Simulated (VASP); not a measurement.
VASP runs on La2Ni2I (space group P1) share one base input (LDA (Ceperley-Alder, Perdew-Zunger), plane waves, VASP's LDA PAW potentials (set 64)) and change the settings named in each case.

KPOINTS:
```
Automatic mesh
0
Gamma
5 5 2
0 0 0
```

INCAR:
```
SYSTEM  =  La2Ni2I
LMAXMIX  =  6
LWAVE  =  F
LCHARG  =  F
LASPH  =  T
PREC  =  Accurate
NELM  =  100
ALGO  =  Normal   # blocked Davidson
ENCUT  =  300
ISIF  =  2   # forces and stress, cell fixed
EDIFF  =  1E-6   # SCF stop (eV)
ISMEAR  =  0   # Gaussian
SIGMA  =  0.1   # width (eV)
LREAL  =  F
```

**POSCAR**
```
La2Ni2I
1
    4.1222200000     0.0000000000     0.0000000000
   -2.0611100000     3.5699470000     0.0000000000
    0.0000000000     0.0000000000     8.8589200000
La Ni I
2 2 1
Direct
  0.0008080000   0.0106470000   0.2058120000
 -0.0266480000  -0.0038360000   0.7912750000
  0.3327190000   0.6534320000  -0.0022570000
  0.6823170000   0.3392920000   0.0021690000
  0.6774700000   0.3337970000   0.5030000000
```

POTCAR, in this order: La Ni I (LDA.64 set). Program: vasp_std.

| change | E(σ→0) (eV/atom) | pressure (GPa) | largest force (eV/Å) | −TS (eV) |
|---|---|---|---|---|
| base run | -5.9625 | -4.65 | 0.386 | -0.0330 |
| GGA = PS, POTCAR La Ni I (PBE.64 set) | -5.6451 | -2.46 | 0.427 | -0.0339 |
| GGA_COMPAT = .FALSE., LNONCOLLINEAR = .TRUE., LSORBIT = .TRUE., MAGMOM = 0.0 0.0 0.0 0.0 0.0 0.0 0.0 0.0 0.0 0.0 0.0 0.0 0.0 0.0 0.0, program vasp_ncl | -6.1164 | … | … | … |
| KPOINTS 1×1×1 Γ-centred mesh | -5.6244 | 3.89 | 0.569 | -0.0565 |
| LDAU = .TRUE., LDAUJ = 0 0 0, LDAUL = -1 2 -1, LDAUTYPE = 2, LDAUU = 0 1.0 0 | -5.6966 | … | … | … |

Q: Some entries are withheld; supply them.

A: 
- LDAU = .TRUE., LDAUJ = 0 0 0, LDAUL = -1 2 -1, LDAUTYPE = 2, LDAUU = 0 1.0 0, pressure (GPa): -4.82
- LDAU = .TRUE., LDAUJ = 0 0 0, LDAUL = -1 2 -1, LDAUTYPE = 2, LDAUU = 0 1.0 0, largest force (eV/Å): 0.459
- LDAU = .TRUE., LDAUJ = 0 0 0, LDAUL = -1 2 -1, LDAUTYPE = 2, LDAUU = 0 1.0 0, −TS (eV): -0.0322
- GGA_COMPAT = .FALSE., LNONCOLLINEAR = .TRUE., LSORBIT = .TRUE., MAGMOM = 0.0 0.0 0.0 0.0 0.0 0.0 0.0 0.0 0.0 0.0 0.0 0.0 0.0 0.0 0.0, program vasp_ncl, pressure (GPa): -4.48
- GGA_COMPAT = .FALSE., LNONCOLLINEAR = .TRUE., LSORBIT = .TRUE., MAGMOM = 0.0 0.0 0.0 0.0 0.0 0.0 0.0 0.0 0.0 0.0 0.0 0.0 0.0 0.0 0.0, program vasp_ncl, largest force (eV/Å): 0.393
- GGA_COMPAT = .FALSE., LNONCOLLINEAR = .TRUE., LSORBIT = .TRUE., MAGMOM = 0.0 0.0 0.0 0.0 0.0 0.0 0.0 0.0 0.0 0.0 0.0 0.0 0.0 0.0 0.0, program vasp_ncl, −TS (eV): -0.0315

Energies of different potentials or functionals have different zeros.  Unless said otherwise, spin-orbit coupling is left out, though it shifts the bands of the heavy elements here. At 300 eV the pressure can carry a Pulay error.

Left out are runs that ran out of time, are held back, or changed the cell or the kind of run, fixed moments of cells without a moment, rows past the twelfth, gaps on odd meshes, pressures of charged cells and columns that move by less than the noise.

The structure comes from a computed database's La2Ni2I entry; how it stands against other phases isn't given here. The cell was not relaxed at this level, its atoms were moved at random.
